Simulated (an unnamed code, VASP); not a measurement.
Two plane-wave programs on V3RuN

```
Ru V N
1.0
     3.91326    0.00000    0.00000
     0.00000    3.91326    0.00000
     0.00000    0.00000    3.91326
Ru V N
1 3 1
Direct
  0.00000 0.00000 0.00000
  0.00000 0.50000 0.50000
  0.50000 0.00000 0.50000
  0.50000 0.50000 0.00000
  0.50000 0.50000 0.50000
```

The cell was built by a generator and needn't be a form met in nature.

Alike in both runs: functional PBE; k mesh 5 × 5 × 5; no spin polarisation.

The unnamed code relaxed the structure, and its values are those at the end. VASP's run is a single point on that final structure, the one shown.

```csv
,VASP,unnamed code
version,VASP 6.6.1,unnamed code
potentials or method,"VASP PAW PBE potentials, release 64 (Ru_pv, V_sv, N)",PAW plane waves
plane-wave cutoff (eV),520,450
occupations,"fermi-dirac, width 0.1 eV",fermi-dirac
valence electrons in the cell,58,60
```

VASP gave:

| Item | Value |
| --- | --- |
| gap on the k mesh at the Fermi level (eV) | none |
| pressure (GPa) | 0.5 |

Question: Which values does the unnamed code return?

Answer: gap on the k mesh at the Fermi level (eV): none; pressure (GPa): 0.0.

A gap of «none» marks a metal or a gap that the smearing closes. The two sets of potentials don't hold the same shells in valence.

Caveats: the run has no spin polarisation. With open d or f shells a metallic result of PBE can be an artefact of self-interaction; +U or a hybrid may open a gap.
